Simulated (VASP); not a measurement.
A run of VASP 6.6.1 is set up as follows.

The input INCAR:

```
SYSTEM = MgCO2
PREC = Accurate ; ENCUT = 520
EDIFF = 1E-7 ; ISMEAR = 0
SIGMA = 0.05 ; LREAL = .False.
LASPH = .True. ; NELM = 100
ALGO = Normal ; ISIF = 2
LWAVE = .False. ; LCHARG = .False.
LDIPOL = .True. ; IDIPOL = 3
DIPOL = 0.5 0.5 0.328 ; GGA = PE
IVDW = 12 ; NBANDS = 17
```

File KPOINTS:

```
regular mesh
0
Gamma
  9 9 1
  0 0 0
```

The input POSCAR:

```
MgCO2
1.0
    3.2945171172      0.0000000000      0.0000000000
   -1.6472585586      2.8531355167      0.0000000000
    0.0000000000      0.0000000000     19.1500000000
Mg O C
1 2 1
Direct
    0.3333333333      0.6666666667      0.2088772846
    0.6666666667      0.3333333333      0.2088772846
    0.5000000000      1.0000000000      0.4177545692
    0.5000000000      1.0000000000      0.4778067885
```

Potentials or basis: VASP PAW PBE potentials, release 64 (Mg, O, C).

Command:

```sh
$ cat potpaw_PBE.64/Mg/POTCAR potpaw_PBE.64/O/POTCAR potpaw_PBE.64/C/POTCAR > POTCAR
$ mpirun -np 1 vasp_std > vasp.out
```

(1) What does it give for the band gap on the k mesh?

(2) Predict the dispersion energy per atom.

Answers

(1) 1.82 eV, indirect (least direct gap 1.91 eV).

(2) -0.075 eV.

Caveat: the standard files for N, O and F lose accuracy on very short bonds.

The PBE+D3(BJ) single point behind this (4 atoms in its input) took 2.3 min of wall time on one MPI rank of Intel Xeon Platinum 8259CL (Skylake/Cascade Lake). The host was shared with other jobs.
